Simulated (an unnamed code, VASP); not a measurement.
## Cross-check of PtSe2 between VASP and the unnamed code

Aim: how closely do two programs agree when they are given the same cell, functional and k mesh? The cell is taken from a series of runs on this material, whose earlier steps may have relaxed, scaled, displaced or heated it; both programs get it as it stands.

Main program and level: unnamed code; plane waves, with VASP 6.6.1 beside it; PBE.

### 1. The starting structure

The cell holds 3 atoms: 1 Pt and 2 Se. Its edges and angles: a = 3.786 Å, b = 3.758 Å, c = 29.927 Å, α = 90.0°, β = 90.0°, γ = 120.2°. Vacuum lies along c.

### 2. The unnamed code: zone-centre phonons, PBE, pair 1

The unnamed code runs on its PAW soft_1 files.

Second derivatives magnify differences that forces hide, and they need a tight electronic threshold.

Input file input.yaml:

```yaml
crystal:
  lattice:
    - [3.785637032, 0.0, 0.0]
    - [-1.892818516, 3.2459978606, 0.0]
    - [0.0, 0.0, 29.9272]
  atoms:
    - { symbol: Pt, position: [0.0, 0.0, 0.3341441899] }
    - { symbol: Se, position: [0.3343382757, 0.6686765513, 0.3775074526] }
    - { symbol: Se, position: [0.6656617243, 0.3313234487, 0.2907809272] }
  periodic: [true, true, false]
kpoints:
  mp_grid: { grid: [9, 9, 1] }
hamiltonian:
  xc: pbe
  pseudopotentials: { kind: paw, paw: { folder: soft_1 } }
scf:
  occupations: { method: fixed }
output:
  eigenvalues: true
phonons:
  method: dfpt
```

Run with:

```sh
dft run input.yaml --threads 4 --pin off --max-ram 16384MiB --backend cpu --events-out ev --progress --plain --runs-dir out
```

Numbers of over 12 decimals in the logs are rounded to 6 here.

The log of the run:

```text
Warning: crystal.symmetry: narrowed to the stabiliser of the run's FFT grids — unitary ops 4 → 2. A phonons.method: dfpt run fills in the rows of the dynamical matrix that it does not solve by its symmetry operations, which is exact only for operations that map its FFT grids onto themselves: filled in by any other, the frequencies could depend on the order in which like atoms are typed, or, by more than the grids' own error, on where the crystal sits among the grids' points. Excluded: 2 operations. The run can therefore solve more perturbations, solve them on more k-points, or both, and cost more. [rest of the remark cut]
Engine: dft, aarch64-unknown-linux-gnu
Pseudopotentials: kind: paw
Pseudopotential: Pt, paw, valence charge 18, recommended cutoff 420 eV (normal), soft_1/Pt.paw
Pseudopotential: Se, paw, valence charge 16, recommended cutoff 420 eV (normal), soft_1/Se.paw
Functional definition: PBE
  parameter kappa = 0.804
  parameter beta = 0.066725
  exchange = pbe_x(kappa = kappa, mu = beta*pi^2/3)
  correlation = pbe_c(beta = beta)
Crystal: 3 atoms, lattice volume = 367.751 Å³
Basis set: ecut = 420 eV, 7209 PW (Γ), exchange–correlation on 54×54×432 points (8 copies of the dense FFT grid, shifted against one another)
Bands: 30, of which v1, the nominal top of the filled ones, is band 25 counted from 1 (24 counted from 0)
Symmetry: 4 space group operations
k-points: 25 of 81 (irreducible under 2 space group operations, time reversal used)
Non-local potential: Pt, projectors of the file, l = 0: 3, l = 1: 2, l = 2: 2, l = 3: 1
Non-local potential: Se, projectors of the file, l = 0: 2, l = 1: 2, l = 2: 3, l = 3: 1
PAW form: soft (Blöchl's): semilocal exchange-correlation on the pseudo side does not see the compensation charge
PAW one-centre angular grid: Pt, 590 points (default); XC on 64 Gauss nodes
PAW one-centre angular grid: Se, 590 points (default); XC on 64 Gauss nodes
Initial density: superposition of atomic densities (neutral atoms: chi_scale 0, normalization atom)
Initial wavefunctions: pseudopotential atomic-orbital guess
Functional: x = pbe(κ = 0.804, μ = 0.219515), c = pbe(β = 0.066725)
SCF iter   1: F=—  HF=-23464.885875 eV  |F-HF|=—  |Δ(HF+E_count)|=         —  Δρ=3.35e-2  dr2=4.59e0  ethr=3.10e-3  ⟨swp⟩=6.1  Hψ=3122  notcnv=0  defer=73
preconditioner: auto → Resta (q_TF=auto, 1.956 Å⁻¹)  ε∞=2.0  [insulator: Δε(μ)=1.578 eV  Ē_g=9.219 eV  n_scr=36 (ndim 8)  ℏωp=9.1 eV  f_vac=0.788  ε∞_Penn≈2.0  vacuum switching on, ρ_ref=6.2e-3 e/Å³]
SCF iter   2: F=—  HF=-23464.752888 eV  |F-HF|=—  |Δ(HF+E_count)|=   1.33e-1  Δρ=2.18e-2  dr2=3.57e0  ethr=3.10e-3  ⟨swp⟩=4.2  Hψ=2031  notcnv=0  defer=75
SCF iter   3: F=—  HF=-23464.085261 eV  |F-HF|=—  |Δ(HF+E_count)|=   6.68e-1  Δρ=8.02e-3  dr2=9.51e-2  ethr=3.10e-3  ⟨swp⟩=3.0  Hψ=1530  notcnv=0  defer=75
SCF iter   4: F=—  HF=-23464.068537 eV  |F-HF|=—  |Δ(HF+E_count)|=   1.67e-2  Δρ=7.42e-4  dr2=1.41e-3  ethr=1.90e-4  ⟨swp⟩=3.0  Hψ=1495  notcnv=0  defer=75
SCF iter   5: F=—  HF=-23464.068247 eV  |F-HF|=—  |Δ(HF+E_count)|=   2.90e-4  Δρ=2.41e-4  dr2=1.55e-4  ethr=2.82e-6  ⟨swp⟩=4.2  Hψ=1955  notcnv=0  defer=75
SCF iter   6: F=—  HF=-23464.068318 eV  |F-HF|=—  |Δ(HF+E_count)|=   7.10e-5  Δρ=6.34e-5  dr2=1.77e-5  ethr=3.11e-7  ⟨swp⟩=3.9  Hψ=1613  notcnv=0  defer=75
SCF iter   7: F=—  HF=-23464.068328 eV  |F-HF|=—  |Δ(HF+E_count)|=   1.04e-5  Δρ=1.77e-5  dr2=1.45e-6  ethr=3.55e-8  ⟨swp⟩=2.6  Hψ=1335  notcnv=0  defer=75
SCF iter   8: F=—  HF=-23464.068427 eV  |F-HF|=—  |Δ(HF+E_count)|=   9.90e-5  Δρ=6.52e-6  dr2=1.14e-7  ethr=2.89e-9  ⟨swp⟩=4.0  Hψ=1851  notcnv=0  defer=75
SCF iter   9: F=—  HF=-23464.068427 eV  |F-HF|=—  |Δ(HF+E_count)|=   6.49e-8  Δρ=1.85e-6  dr2=1.70e-8  ethr=2.28e-10  ⟨swp⟩=3.0  Hψ=1490  notcnv=0  defer=75
SCF iter  10: F=—  HF=-23464.068427 eV  |F-HF|=—  |Δ(HF+E_count)|=   4.54e-9  Δρ=2.59e-7  dr2=4.86e-10  ethr=3.40e-11  ⟨swp⟩=3.2  Hψ=1338  notcnv=0  defer=75
SCF iter  11: F=-23464.068427 eV  HF=-23464.068427 eV  |F-HF|=4.37e-11  |Δ(HF+E_count)|=  2.04e-10  Δρ=6.58e-8  dr2=2.13e-11  ethr=1.00e-12  ⟨swp⟩=27.0  Hψ=7521  notcnv=0
SCF 1 converged in 11 iterations: F = -23464.068427 eV  dr2 = 2.13e-11
  greatest PAW one-centre occupation: 1.000 electrons in one spin orbital (limit 2), on the Pt atom at site 0 (counted from 0), in its partial waves of l = 0
DFPT response loops at Γ: preconditioner auto → none (the input reference at scf.mixing.eps_inf says where Resta's filter doesn't serve); β = 0.50; Broyden in place of MSR1
SCF converged after 11 iterations
Free energy (F): -23464.068427 eV
Harris-Foulkes:  -23464.068427 eV  (|F-HF|=4.37e-11)
Internal energy: -23464.068427 eV  (E = F + TS)
E sigma→0 (E₀):  -23464.068427 eV
Fermi energy:    -5.734711 eV
--- Per-component energies (eV) ---
  E_band       = -1846.844472
  E_kinetic    = 815.162022
  E_local      = -120731.393501  (includes V_loc(G=0)·N_el)
  E_nonlocal   = -504.439972
  E_hartree    = 59859.882425
  E_xc         = -401.562579
  E_vxc        = -450.812000  (∫ρ·V_xc dr)
  E_paw        = -13744.497345  (= ΣΔE_a)
  E_vpaw       = -695.126495  (= ΣTr[D̂ρ^β])
  E_aug_tail   = 0.000363  (compensation charges beyond the density's cutoff)
  E_ewald      = 51242.780159
  E_smearing   = -0.000000  (= −TS)
  E_closure    = 0.000000  (closes the sum)
  Σ components = -23464.068427   (vs F -23464.068427, Δ=0.00e0)
--- Band table (eV; the first three rows and the last of 25) ---
  k-point 0: bands = [... 21 lower, -6.8928, -6.2565, -5.8026, -5.7347, -2.8111, -2.8095, -1.2332 (-1.2332°), -0.4656, ... 1 higher]
  k-point 1: bands = [... 21 lower, -7.3076, -6.0348, -5.8092, -5.7997, -3.5532, -2.9888, -0.7892 (-0.7894°), -0.2511, ... 1 higher]
  k-point 2: bands = [... 21 lower, -7.7991, -6.1212, -6.0354, -5.8014, -4.3575, -3.1932, -0.0883 (-0.0886°), 0.0582, ... 1 higher]
  k-point 24: bands = [... 21 lower, -7.9225, -7.2453, -6.9907, -5.9730, -4.1363, -3.6209, 0.3601 (0.3601°), 0.9222, ... 1 higher]
  ° read free of the cell's end (the report's vacuum.weakly_bound_levels)
--- Phonons (Γ-DFPT): 9 representative perturbations + reference, on 25 of 81 k-points (Σ response iterations 41) ---
  ASR residual: 2.995e-4 → 0.000e0 eV/Å²; symmetrization residual: 4.931e-5 eV/Å²
  The last average, over the group as it would stand without the narrowing to the FFT grids, took up to 1.903e-5 eV/Å² of the zone centre's force constants
  ASR residual per site (eV/Å²): 2.99e-4 8.17e-5 8.52e-5
  Γ frequencies (cm⁻¹): 0.00 0.00 0.00 168.81 170.25 195.59 210.26 212.32 221.75
  non-analytic LO–TO correction: not included (Born effective charges unavailable; polar crystals: no LO–TO splitting at Γ)
```

Wall time 76 s (4 threads of Arm Neoverse V2, shared host); peak memory 1.4 GiB.

(Part 1 of 3 ends here.)

[Lines on the potential files, build, host, timing and source positions are cut from VASP's logs without a mark.]

[Logs are printed without paths, hosts, clocks, repeated set-up lines and the standing remarks that a program may print on its own settings, such as how far it seeks lower states.]

[Hosts, paths, dates, database ids (printed as entryN), source tags and the programs' standing remarks are cut or masked in the printed files.]

[VASP runs that did not converge can be left out without a line of their own.]
